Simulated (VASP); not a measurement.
```
CELL_PARAMETERS angstrom
      1.46242    -2.53299     0.00000
      1.46242     2.53299     0.00000
      0.00000     0.00000     2.84838
ATOMIC_POSITIONS crystal
  W  0.00000 0.00000 0.00000
  C  0.40171 0.73505 0.50000
```

Method: PBE GGA, VASP's PBE PAW potentials (set 64) (plane waves; VASP 6.6.1). Run with 600 eV cut-off, 14×14×12 Γ-centred mesh, first-order Methfessel-Paxton smearing of 0.10 eV, potentials W_sv C.

Unless said otherwise, spin-orbit coupling is left out, though it shifts the bands of the heavy elements here.

Question: Predict the energy per atom (σ→0), pressure, largest force, band gap (on the k-mesh) with the smallest direct gap where there is one.

Answer: 
* **band gap (on the k-mesh)**: none (metal, semimetal or under 0.01 eV)
* **energy per atom (σ→0)**: -11.078 eV/atom
* **pressure**: 5.87 GPa
* **largest force**: 2.917 eV/Å

The absolute energy has meaning only against runs of the same code, potentials and settings.

The compound is WC in the wc structure. This cell was strained or had an atom moved on purpose.
